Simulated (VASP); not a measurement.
Here is a VASP 6.6.1 calculation.

INCAR

```
SYSTEM = YP3
PREC = Accurate ; ENCUT = 520
EDIFF = 1E-6 ; ISMEAR = -1
SIGMA = 0.1 ; LREAL = .False.
LASPH = .True. ; NELM = 100
ALGO = Fast ; ISIF = 2
LWAVE = .False. ; LCHARG = .False.
GGA = PE ; NBANDS = 51
```

KPOINTS

```
regular mesh
0
Gamma
  3 3 2
  0 0 0
```

Contents of POSCAR:

```
YP3
1.0
    6.5735820000      0.0187570000     -0.0281970000
   -3.2705470000      5.6979230000      0.0336190000
   -0.0429970000     -3.7791510000      7.4596390000
Y P
3 9
Direct
    0.0827198171      0.0751053901      0.0264853946
    0.2052200216      0.3774259269      0.6439846361
    0.7712929082      0.5912101456      0.3733193057
    0.4877987575      0.0410101852      1.0017767267
    0.9556329267      0.4859093488      0.9724874347
    0.4881697481      0.5565029209      0.0267672270
    0.2887664726      0.6473290558      0.3335112856
    0.7796563937      0.0675065165      0.3175803105
    0.3066440146      0.0715542510      0.3362335441
    0.2248421561      0.9693062888      0.6860845097
    0.6667078677      0.3532227403      0.6468652392
    0.7120861003      0.9876517961      0.6496674740
```

Potentials or basis: VASP PAW PBE potentials, release 64 (Y_sv, P).

Run with:

```sh
$ cat potpaw_PBE.64/Y_sv/POTCAR potpaw_PBE.64/P/POTCAR > POTCAR
$ mpirun -np 1 vasp_std > vasp.out
```

Q: Estimate the largest force.

A: 1.066 eV/Å.

Q: What does it give for the pressure?

A: -11.6 GPa.

Stress tensor (GPa, compression positive):
```
-10.41   1.75  -1.05
  1.75 -12.31  -0.78
 -1.05  -0.78 -12.12
```

Caveat: the k mesh is coarse (spacing up to 0.42 Å⁻¹), so the values aren't converged; forces of over 1 eV/Å show positions far from the minimum, so gaps and moduli don't describe the material at rest.

Time and hardware: the PBE single point behind this (12 atoms in its input) took 4.5 min of wall time on one MPI rank of Intel Xeon Platinum 8488C (Sapphire Rapids). The host was shared, so the time is rough.
